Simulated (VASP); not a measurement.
Set up this calculation in VASP 6.6.1, as the native input.

```
Task                   : single point
Functional             : PBE
Potentials or basis    : VASP PAW PBE potentials, release 64 (Os, Te)
Cutoff                 : 520 eV
k mesh                 : 10 × 10 × 10
Occupations            : fermi-dirac, width 0.08 eV
Spin                   : no spin polarisation
Dipole correction      : no
Further INCAR settings : ALGO = Fast; EDIFF = 1e-06; NBANDS = 17
```

The structure of Te2Os lies in POSCAR:

```
Te2Os
1.0
    0.0000000000      3.2701172158      3.2701172158
    3.2701172158      0.0000000000      3.2701172158
    3.2701172158      3.2701172158      0.0000000000
Os Te
1 2
Direct
    0.0000000000      0.0000000000      0.0000000000
    0.2500000000      0.2500000000      0.2500000000
    0.7500000000      0.7500000000      0.7500000000
```

The cell comes from a database or a generator and needn't be the stable form of this composition.

The cell isn't the ideal one: cell and atoms relaxed from a first guess.

These files were run (other wordings do the same):

INCAR

```
SYSTEM = Te2Os
  PREC = Accurate
  ENCUT = 520
  EDIFF = 1E-6
  ISMEAR = -1
  SIGMA = 0.08
  LREAL = .False.
  LASPH = .True.
  NELM = 100
  ALGO = Fast
  ISIF = 2
  LWAVE = .False.
  LCHARG = .True.
  GGA = PE
  LELF = .True.
  LVHAR = .True.
  NBANDS = 17
```

KPOINTS

```
regular mesh
0
Gamma
  10 10 10
  0 0 0
```

Potentials or basis: VASP PAW PBE potentials, release 64 (Os, Te).

Command:

```sh
$ cat potpaw_PBE.64/Os/POTCAR potpaw_PBE.64/Te/POTCAR > POTCAR
$ mpirun -np 1 vasp_std > vasp.out
```

Results of the run:

```
Pressure               : -0.1 GPa
Band gap on the k mesh : none (metal or under the smearing width)
```

It took 43 s on 1 thread of Intel(R) Xeon(R) Platinum 8375C CPU @ 2.90GHz (Ice Lake), on a shared host, peak memory 0.24 GiB.
